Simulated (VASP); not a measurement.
VASP runs on Be₅Au (space group F-43m) share one base input (PBEsol GGA, plane waves, VASP's PBE PAW potentials (set 64)) and change the settings named in each case.

File KPOINTS:
```
Automatic mesh
0
Gamma
7 7 7
0 0 0
```

**INCAR**
```
LREAL=F   ! projection in real space or not
NELM=100
LWAVE=F
SIGMA=0.1
ALGO=Normal   ! blocked Davidson
GGA=PS   ! PBEsol
PREC=Accurate
ISMEAR=0   ! Gaussian
LASPH=T   ! aspherical one-centre terms
LMAXMIX=6   ! l cut-off of mixed one-centre charges
SYSTEM=Be5Au
ENCUT=300   ! plane-wave cut-off (eV)
EDIFF=1E-6   ! SCF stop (eV)
LCHARG=F
ISIF=2
```

### POSCAR
```
Be5Au
1
    0.0000000000     3.1205390000     3.1205390000
    3.1205390000     0.0000000000     3.1205390000
    3.1205390000     3.1205390000     0.0000000000
Be Au
5 1
Direct
  0.6247500000   0.6247500000   0.1257500000
  0.6247500000   0.1257500000   0.6247500000
  0.6247500000   0.6247500000   0.6247500000
  0.1257500000   0.6247500000   0.6247500000
  0.2500000000   0.2500000000   0.2500000000
  0.0000000000   0.0000000000   0.0000000000
```

POTCAR, in this order: Be Au (PBE.64 set). Program: vasp_std.

| change | E(σ→0) (eV/atom) | pressure (GPa) | largest force (eV/Å) | −TS (eV) |
|---|---|---|---|---|
| base run | -4.0777 | -10.28 | 0.023 | -0.0069 |
| GGA removed, POTCAR Be Au (LDA.64 set) | -4.3137 | ? | ? | ? |
| GGA_COMPAT = .FALSE., LNONCOLLINEAR = .TRUE., LSORBIT = .TRUE., MAGMOM = 0.0 0.0 0.0 0.0 0.0 0.0 0.0 0.0 0.0 0.0 0.0 0.0 0.0 0.0 0.0 0.0 0.0 0.0, program vasp_ncl | -4.1335 | ? | ? | ? |
| KPOINTS 4×4×4 Γ-centred mesh | -4.0736 | -10.45 | 0.018 | -0.0182 |

**Question.** What belongs in the gaps?

**Answer.** 
- GGA_COMPAT = .FALSE., LNONCOLLINEAR = .TRUE., LSORBIT = .TRUE., MAGMOM = 0.0 0.0 0.0 0.0 0.0 0.0 0.0 0.0 0.0 0.0 0.0 0.0 0.0 0.0 0.0 0.0 0.0 0.0, program vasp_ncl, pressure (GPa): -10.58
- GGA_COMPAT = .FALSE., LNONCOLLINEAR = .TRUE., LSORBIT = .TRUE., MAGMOM = 0.0 0.0 0.0 0.0 0.0 0.0 0.0 0.0 0.0 0.0 0.0 0.0 0.0 0.0 0.0 0.0 0.0 0.0, program vasp_ncl, largest force (eV/Å): 0.030
- GGA_COMPAT = .FALSE., LNONCOLLINEAR = .TRUE., LSORBIT = .TRUE., MAGMOM = 0.0 0.0 0.0 0.0 0.0 0.0 0.0 0.0 0.0 0.0 0.0 0.0 0.0 0.0 0.0 0.0 0.0 0.0, program vasp_ncl, −TS (eV): -0.0073
- GGA removed, POTCAR Be Au (LDA.64 set), pressure (GPa): -13.85
- GGA removed, POTCAR Be Au (LDA.64 set), largest force (eV/Å): 0.029
- GGA removed, POTCAR Be Au (LDA.64 set), −TS (eV): -0.0070

Energies of different potentials or functionals have different zeros.  Unless said otherwise, spin-orbit coupling is left out, though it shifts the bands of the heavy elements here. At 300 eV the pressure can carry a Pulay error.

Left out are runs that ran out of time, are held back, or changed the cell or the kind of run, fixed moments of cells without a moment, rows past the twelfth, gaps on odd meshes, pressures of charged cells and columns that move by less than the noise.

The structure comes from a computed database's Be5Au entry (F-43m); how it stands against other phases isn't given here. The cell was not relaxed at this level, its lattice was scaled by up to 2.5 %.
